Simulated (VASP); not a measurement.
These are LDA (Ceperley-Alder, Perdew-Zunger), VASP's LDA PAW potentials (set 64) (plane waves; VASP 6.6.1) values and carry that method's errors.

Input for VASP

INCAR:
```
ALGO=Normal
EDIFF=1E-6
EDIFFG=-0.02
ENCUT=500
IBRION=2
ISIF=3
ISMEAR=0
LASPH=.True.
LCHARG=.False.
LMAXMIX=4
LREAL=.False.
LWAVE=.False.
NELM=100
NSW=40
PREC=Accurate
SIGMA=0.05
SYSTEM=InP
```

File KPOINTS:
```
K-points
0
G
  8 8 8
0 0 0
```

File POSCAR:
```
InP
1
    0.0000000000     2.9138754653     2.9138754653
    2.9138754653     0.0000000000     2.9138754653
    2.9138754653     2.9138754653     0.0000000000
In P
1 1
Direct
  0.0000000000   0.0000000000   0.0000000000
  0.2500000000   0.2500000000   0.2500000000
```

POTCAR, in this order: In_d P (LDA.64 set). Program: vasp_std.

The run wrote:

File OUTCAR:
```
 ion  position               nearest neighbor table
   1  0.000  0.000  0.000-   2 2.52   2 2.52   2 2.52   2 2.52
   2  0.250  0.250  0.250-   1 2.52   1 2.52   1 2.52   1 2.52
  LATTYP: Found a face centered cubic cell.
 ALAT       =     5.8277509306
 Subroutine PRICEL returns:
 Original cell was already a primitive cell.
 Subroutine GETGRP returns: Found 24 space group operations
The static configuration has the point symmetry T_d .
The dynamic configuration has the point symmetry T_d .
 Subroutine INISYM returns: Found 24 space group operations
 Subroutine IBZKPT returns following result:
 Found     29 irreducible k-points:

 Following reciprocal coordinates:
            Coordinates               Weight
  0.000000  0.000000  0.000000      1.000000
  0.125000  0.000000  0.000000      8.000000
  0.250000  0.000000  0.000000      8.000000
  0.375000  0.000000  0.000000      8.000000
  0.500000  0.000000  0.000000      4.000000
  0.125000  0.125000  0.000000      6.000000
  0.250000  0.125000  0.000000     24.000000
  0.375000  0.125000  0.000000     24.000000
  0.500000  0.125000  0.000000     24.000000
 -0.375000  0.125000  0.000000     24.000000
 -0.250000  0.125000  0.000000     24.000000
 -0.125000  0.125000  0.000000     12.000000
  0.250000  0.250000  0.000000      6.000000
  0.375000  0.250000  0.000000     24.000000
  0.500000  0.250000  0.000000     24.000000
 -0.375000  0.250000  0.000000     24.000000
 -0.250000  0.250000  0.000000     12.000000
  0.375000  0.375000  0.000000      6.000000
  0.500000  0.375000  0.000000     24.000000
 -0.375000  0.375000  0.000000     12.000000
  0.500000  0.500000  0.000000      3.000000
  0.375000  0.250000  0.125000     24.000000
  0.500000  0.250000  0.125000     48.000000
 -0.375000  0.250000  0.125000     24.000000
  0.500000  0.375000  0.125000     24.000000
 -0.375000  0.375000  0.125000     48.000000
 -0.250000  0.375000  0.125000     24.000000
 -0.375000  0.500000  0.125000     12.000000
 -0.250000  0.500000  0.250000      6.000000
   k-points           NKPTS =     29   k-points in BZ     NKDIM =     29   number of bands    NBANDS=     13
   number of dos      NEDOS =    301   number of ions     NIONS =      2
   total plane-waves  NPLWV =  27000
   dimension x,y,z NGX =    30 NGY =   30 NGZ =   30
   dimension x,y,z NGXF=    60 NGYF=   60 NGZF=   60
   ions per type =               1   1
   PREC   = accura    normal or accurate (medium, high low for compatibility)
   ISTART =      0    job   : 0-new  1-cont  2-samecut
   ICHARG =      2    charge: 1-file 2-atom 10-const
   ISPIN  =      1    spin polarized calculation?
   LNONCOLLINEAR =      F non collinear calculations
   LSORBIT =      F    spin-orbit coupling
   INIWAV =      1    electr: 0-lowe 1-rand  2-diag
   ENCUT  =  500.0 eV  36.75 Ry    6.06 a.u.   7.51  7.51  7.51*2*pi/ulx,y,z
   NELM   =    100;   NELMIN=  2; NELMDL= -5     # of ELM steps
   EDIFF  = 0.1E-05   stopping-criterion for ELM
   LREAL  =      F    real-space projection
   NLSPLINE    = F    spline interpolate recip. space projectors
   LMAXMIX     =    4 max onsite mixed and CHGCAR
   VOSKOWN=      0    Vosko Wilk Nusair interpolation
   EDIFFG = -.2E-01   stopping-criterion for IOM
   NSW    =     40    number of steps for IOM
   NBLOCK =      1;   KBLOCK =     40    inner block; outer block
   IBRION =      2    ionic relax: 0-MD 1-quasi-New 2-CG
   NFREE  =      1    steps in history (QN), initial steepest desc. (CG)
   ISIF   =      3    stress and relaxation
   ISYM   =      2    0-nonsym 1-usesym 2-fastsym
   TEIN   =    0.0    initial temperature
   TEBEG  =    0.0;   TEEND  =   0.0 temperature during run
   SMASS  =  -3.00    Nose mass-parameter (am)
...
```

OSZICAR:
```
       N       E                     dE             d eps       ncg     rms          rms(c)
DAV:   1     0.112206724416E+03    0.11221E+03   -0.85582E+03   764   0.150E+03
DAV:   2    -0.205939616214E+01   -0.11427E+03   -0.11095E+03   784   0.322E+02
DAV:   3    -0.989767310363E+01   -0.78383E+01   -0.77817E+01   994   0.894E+01
DAV:   4    -0.101057069888E+02   -0.20803E+00   -0.20792E+00   868   0.161E+01
DAV:   5    -0.101163134090E+02   -0.10606E-01   -0.10606E-01  1142   0.336E+00    0.598E+00
DAV:   6    -0.972056738090E+01    0.39575E+00   -0.71531E-01  1118   0.158E+01    0.362E+00
DAV:   7    -0.967777055046E+01    0.42797E-01   -0.18528E-01  1057   0.385E+00    0.118E+00
DAV:   8    -0.967246192930E+01    0.53086E-02   -0.15590E-02  1052   0.177E+00    0.443E-01
DAV:   9    -0.967211934206E+01    0.34259E-03   -0.17259E-03   972   0.667E-01    0.193E-01
DAV:  10    -0.967212239013E+01   -0.30481E-05   -0.16480E-04   916   0.106E-01    0.120E-01
DAV:  11    -0.967212580539E+01   -0.34153E-05   -0.26456E-05  1079   0.595E-02    0.334E-02
DAV:  12    -0.967212413367E+01    0.16717E-05   -0.80230E-06   904   0.566E-02    0.173E-02
DAV:  13    -0.967212408801E+01    0.45663E-07   -0.32151E-07   462   0.594E-03
   1 F= -.96721241E+01 E0= -.96721241E+01  d E =-.967212E+01
```

File OUTCAR:
```
------------------------ aborting loop because EDIFF is reached ----------------------------------------
  FORCE on cell =-STRESS in cart. coord.  units (eV):
  Direction    XX          YY          ZZ          XY          YZ          ZX
  --------------------------------------------------------------------------------------
  Total       -0.0062022     -0.0062022     -0.0062022      0.0000000      0.0000000     -0.0000000
  in kB       -0.2008225     -0.2008225     -0.2008225      0.0000000      0.0000000     -0.0000000
  external PRESSURE =      -0.2008225 kB  Pullay stress =       0.0000000 kB
  volume of cell :       49.48
      direct lattice vectors                 reciprocal lattice vectors
     0.000000000  2.913875465  2.913875465    -0.171592783  0.171592783  0.171592783
     2.913875465  0.000000000  2.913875465     0.171592783 -0.171592783  0.171592783
     2.913875465  2.913875465  0.000000000     0.171592783  0.171592783 -0.171592783
  FREE ENERGIE OF THE ION-ELECTRON SYSTEM (eV)
  ---------------------------------------------------
  free  energy   TOTEN  =        -9.6721240880 eV

  energy  without entropy=       -9.6721240880  energy(sigma->0) =       -9.67212409

 reached required accuracy - stopping structural energy minimisation
```
(Selected blocks of OUTCAR.)

The compound is InP in the zinc blende structure. It was relaxed first.
